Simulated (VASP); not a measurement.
Level of theory: PBE GGA, VASP's PBE PAW potentials (set 64) (plane waves; VASP).

The input files of a VASP run:

### INCAR
```
ALGO  =  Normal
EDIFF  =  1E-6
EDIFFG  =  -0.02
ENCUT  =  620
GGA  =  PE
IBRION  =  2
ISIF  =  3
ISMEAR  =  0
LASPH  =  .True.
LCHARG  =  .False.
LMAXMIX  =  6
LREAL  =  .False.
LWAVE  =  .False.
NELM  =  100
NSW  =  40
PREC  =  Accurate
PSTRESS  =  450
SIGMA  =  0.05
SYSTEM  =  HfO2
```

**KPOINTS**
```
Automatic mesh
0
Gamma
8 8 8
0 0 0
```

**POSCAR**
```
HfO2
1
    0.0000000000     2.4247467816     2.4247467816
    2.4247467816     0.0000000000     2.4247467816
    2.4247467816     2.4247467816    -0.0000000000
Hf O
1 2
Direct
  1.0000000000   0.0000000000   1.0000000000
  0.2500000000   0.2500000000   0.2500000000
  0.7500000000   0.7500000000   0.7500000000
```

POTCAR, in this order: Hf_pv O (PBE.64 set). Program: vasp_std.

Output

**OSZICAR**
```
       N       E                     dE             d eps       ncg     rms          rms(c)
DAV:   1     0.113730576251E+03    0.11373E+03   -0.14619E+04   870   0.170E+03
DAV:   2    -0.316837957949E+02   -0.14541E+03   -0.14133E+03  1101   0.357E+02
DAV:   3    -0.353271192375E+02   -0.36433E+01   -0.36405E+01  1136   0.551E+01
DAV:   4    -0.353433902675E+02   -0.16271E-01   -0.16269E-01  1087   0.396E+00
DAV:   5    -0.353435109602E+02   -0.12069E-03   -0.12069E-03  1115   0.305E-01    0.646E+01
DAV:   6    -0.298043463142E+02    0.55392E+01   -0.26681E+01   933   0.402E+01    0.529E+01
DAV:   7    -0.297488305923E+02    0.55516E-01   -0.65882E-01  1150   0.774E+00    0.313E+01
DAV:   8    -0.297380962718E+02    0.10734E-01   -0.93761E-02  1080   0.354E+00    0.487E+00
DAV:   9    -0.297329192575E+02    0.51770E-02   -0.23818E-02  1129   0.133E+00    0.154E+00
DAV:  10    -0.297329445107E+02   -0.25253E-04   -0.30524E-03  1003   0.466E-01    0.234E-01
DAV:  11    -0.297329352648E+02    0.92459E-05   -0.20502E-04  1017   0.131E-01    0.186E-01
DAV:  12    -0.297329395127E+02   -0.42479E-05   -0.33820E-05  1115   0.465E-02    0.398E-02
DAV:  13    -0.297329402954E+02   -0.78272E-06   -0.16739E-06  1029   0.112E-02
   1 F= -.21724811E+02 E0= -.21724811E+02  d E =-.217248E+02
```

OUTCAR:
```
------------------------ aborting loop because EDIFF is reached ----------------------------------------
  FORCE on cell =-STRESS in cart. coord.  units (eV):
  Direction    XX          YY          ZZ          XY          YZ          ZX
  --------------------------------------------------------------------------------------
  Total        8.0018213      8.0018213      8.0018213      0.0000000      0.0000000     -0.0000000
  in kB      449.6455080    449.6455080    449.6455080      0.0000000      0.0000000     -0.0000000
  external PRESSURE =      -0.3544920 kB  Pullay stress =     450.0000000 kB
  volume of cell :       28.51
      direct lattice vectors                 reciprocal lattice vectors
     0.000000000  2.424746782  2.424746782    -0.206207099  0.206207099  0.206207099
     2.424746782  0.000000000  2.424746782     0.206207099 -0.206207099  0.206207099
     2.424746782  2.424746782  0.000000000     0.206207099  0.206207099 -0.206207099
 POSITION                                       TOTAL-FORCE (eV/Angst)
 -----------------------------------------------------------------------------------
      0.00000      0.00000      0.00000        -0.000000     -0.000000      0.000000
      1.21237      1.21237      1.21237        -0.000000     -0.000000      0.000000
      3.63712      3.63712      3.63712         0.000000      0.000000     -0.000000
 -----------------------------------------------------------------------------------
    total drift:                                0.000000      0.000000      0.000000
  FREE ENERGIE OF THE ION-ELECTRON SYSTEM (eV)
  ---------------------------------------------------
  free  energy   TOTEN  =       -29.7329402954 eV

  energy  without entropy=      -29.7329402954  energy(sigma->0) =      -29.73294030
  enthalpy is  TOTEN    =       -21.7248105339 eV   P V=        8.0081297616

 reached required accuracy - stopping structural energy minimisation
```
(Selected blocks of OUTCAR.)

The compound is HfO2 in the fluorite structure, the high-temperature cubic form, which is unstable at 0 K; the monoclinic form is the stable one at ambient pressure, and denser orthorhombic forms take over under high pressure. It was relaxed first under an external pressure of 45 GPa.
